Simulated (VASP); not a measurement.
A VASP calculation is set up with these files.

INCAR:
```
SYSTEM = VN
PREC = Accurate
ENCUT = 520
EDIFF = 1E-6
NELM = 100
ALGO = Normal
LREAL = .FALSE.
LASPH = .TRUE.
ISMEAR = 1
SIGMA = 0.1
GGA = PE
LMAXMIX = 4
LWAVE = .FALSE.
LCHARG = .FALSE.
ISIF = 2
```

File KPOINTS:
```
Automatic mesh
0
Monkhorst-Pack
11 10 5
0 0 0
```

File POSCAR:
```
VN
1
    0.0000000000     2.0700000000     2.0700000000
    2.0700000000     0.0000000000     2.0700000000
    2.0700000000     2.0700000000     0.0000000000
V N
1 1
Direct
  0.0000000000   0.0000000000   0.0000000000
  0.5000000000   0.5000000000   0.5000000000
```

POTCAR, in this order: V_sv N (PBE.64 set). Program: vasp_std.

What VASP printed:

### standard output
```
...
 -----------------------------------------------------------------------------
|                                                                             |
|           W    W    AA    RRRRR   N    N  II  N    N   GGGG   !!!           |
|           W    W   A  A   R    R  NN   N  II  NN   N  G    G  !!!           |
|           W    W  A    A  R    R  N N  N  II  N N  N  G       !!!           |
|           W WW W  AAAAAA  RRRRR   N  N N  II  N  N N  G  GGG   !            |
|           WW  WW  A    A  R   R   N   NN  II  N   NN  G    G                |
|           W    W  A    A  R    R  N    N  II  N    N   GGGG   !!!           |
|                                                                             |
|     Your reciprocal lattice and k-lattice belong to different lattice       |
|     classes:                                                                |
|                                                                             |
|        The reciprocal lattice is body-centered cubic,                       |
|        whereas your k-lattice is triclinic.                                 |
|                                                                             |
|     Results are often still useful ...                                      |
|                                                                             |
 -----------------------------------------------------------------------------

 POSCAR, INCAR and KPOINTS ok, starting setup
 WAVECAR not read
 entering main loop
       N       E                     dE             d eps       ncg     rms          rms(c)
DAV:   1     0.149095129258E+03    0.14910E+03   -0.10153E+04  7150   0.157E+03
DAV:   2    -0.168742037827E+02   -0.16597E+03   -0.16059E+03  7728   0.425E+02
DAV:   3    -0.245467818129E+02   -0.76726E+01   -0.75663E+01  7838   0.938E+01
DAV:   4    -0.246585672376E+02   -0.11179E+00   -0.11166E+00  8130   0.109E+01
DAV:   5    -0.246599149574E+02   -0.13477E-02   -0.13476E-02  8015   0.109E+00    0.292E+01
DAV:   6    -0.205048505275E+02    0.41551E+01   -0.33053E+01  9245   0.729E+01    0.100E+01
DAV:   7    -0.194586671121E+02    0.10462E+01   -0.88459E+00  8593   0.374E+01    0.943E+00
DAV:   8    -0.193221745476E+02    0.13649E+00   -0.80658E-01  7662   0.135E+01    0.125E+00
DAV:   9    -0.193068847742E+02    0.15290E-01   -0.45293E-02  7654   0.312E+00    0.386E-01
DAV:  10    -0.193054061328E+02    0.14786E-02   -0.56521E-03  9609   0.100E+00    0.323E-01
DAV:  11    -0.193051291103E+02    0.27702E-03   -0.23472E-03  7220   0.644E-01    0.160E-01
DAV:  12    -0.193050815391E+02    0.47571E-04   -0.14408E-04  7210   0.172E-01    0.550E-02
DAV:  13    -0.193050786398E+02    0.28993E-05   -0.38941E-05  7630   0.712E-02    0.889E-03
DAV:  14    -0.193050781697E+02    0.47011E-06   -0.20469E-06  5678   0.161E-02

 -----------------------------------------------------------------------------
|                                                                             |
|           W    W    AA    RRRRR   N    N  II  N    N   GGGG   !!!           |
|           W    W   A  A   R    R  NN   N  II  NN   N  G    G  !!!           |
|           W    W  A    A  R    R  N N  N  II  N N  N  G       !!!           |
|           W WW W  AAAAAA  RRRRR   N  N N  II  N  N N  G  GGG   !            |
|           WW  WW  A    A  R   R   N   NN  II  N   NN  G    G                |
|           W    W  A    A  R    R  N    N  II  N    N   GGGG   !!!           |
|                                                                             |
|     Your highest band is occupied at some k-points! Unless you are          |
|     performing a calculation for an insulator or semiconductor, without     |
|     unoccupied bands, you have included TOO FEW BANDS!! Please increase     |
|     the parameter NBANDS in file INCAR to ensure that the highest band      |
|     is unoccupied at all k-points. It is always recommended to include      |
|     a few unoccupied bands to accelerate the convergence of                 |
|     molecular-dynamics runs (even for insulators or semiconductors),        |
|     since the presence of unoccupied bands improves wavefunction            |
|     prediction and helps to suppress 'band-crossings'.                      |
|                                                                             |
 -----------------------------------------------------------------------------

   1 F= -.19305078E+02 E0= -.19305014E+02  d E =-.191797E-03
```

**OUTCAR**
```
------------------------ aborting loop because EDIFF is reached ----------------------------------------
  FORCE on cell =-STRESS in cart. coord.  units (eV):
  Direction    XX          YY          ZZ          XY          YZ          ZX
  --------------------------------------------------------------------------------------
  Total       -0.5104884     -0.5104884     -0.5104884      0.0000000      0.0000000      0.0000000
  in kB      -46.1057901    -46.1057901    -46.1057901      0.0000000      0.0000000      0.0000000
  external PRESSURE =     -46.1057901 kB  Pullay stress =       0.0000000 kB
  volume of cell :       17.74
      direct lattice vectors                 reciprocal lattice vectors
     0.000000000  2.070000000  2.070000000    -0.241545894  0.241545894  0.241545894
     2.070000000  0.000000000  2.070000000     0.241545894 -0.241545894  0.241545894
     2.070000000  2.070000000  0.000000000     0.241545894  0.241545894 -0.241545894
  FREE ENERGIE OF THE ION-ELECTRON SYSTEM (eV)
  ---------------------------------------------------
  free  energy   TOTEN  =       -19.3050781697 eV

  energy  without entropy=      -19.3048863731  energy(sigma->0) =      -19.30501424
```
(Selected blocks of OUTCAR.)

Task: From input and log, find the fault in this run and mend it.

Result: The cause: the mesh has unequal divisions along equivalent axes and breaks the lattice's symmetry. The run ends without an error. Against the sound run, the energy per atom (σ→0) drops by 0.004 eV/atom; the pressure drops by 0.10 GPa. To mend it, correct KPOINTS.
**KPOINTS**
```
Automatic mesh
0
Gamma
11 11 11
0 0 0
```
The mended run (PBE GGA, plane waves, VASP's PBE PAW potentials (set 64)) converges, and its OSZICAR ends with
```
   1 F= -.19296447E+02 E0= -.19296492E+02  d E =0.135300E-03
```

The compound is VN in the rock salt structure, which distorts at low temperature. The cell was not relaxed at this level. The run is not spin-polarised, so no magnetic state was tried. VASP warned that the highest band is occupied, so more bands are needed.
